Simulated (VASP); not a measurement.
A cell of AlSb (zinc blende) near equilibrium:

```
AlSb
1.0
    0.00000     3.11584     3.11584
    3.11584     0.00000     3.11584
    3.11584     3.11584     0.00000
Al Sb
1 1
Direct
  0.00000   0.00000   0.00000
  0.25000   0.25000   0.25000
```

Method: PBE GGA, VASP's PBE PAW potentials (set 64) (plane waves; VASP 6.6.1).

Unless said otherwise, spin-orbit coupling is left out, though it shifts the bands of the heavy elements here.

```
run               ΔE (meV/atom)   σxx   σyy   σzz  largest shear component, with its sign (GPa)  largest force (eV/Å)  gap (eV)
----------------  -------------  ----  ----  ----  --------------------------------------------  --------------------  --------
as it is                    0.0  0.02  0.02  0.02                                          0.00                 0.000      1.22
after one change            0.1  0.02  0.02  0.02                                         -0.26                 0.034      1.20
```
Stress is in GPa, positive when the cell is compressed; gaps are those on the k-mesh, and 0.00 means metallic.

Task: Name the change that produced these shifts.
(A) shear strain γ_yz = +0.5 %
(B) atom 2 (Sb) moved by -0.075 Å along y
(C) shear strain γ_xy = -3.0 %
(D) biaxial strain of +1.0 % in the yz plane

Result: A, shear strain γ_yz = +0.5 %

The compound is AlSb in the zinc blende structure.
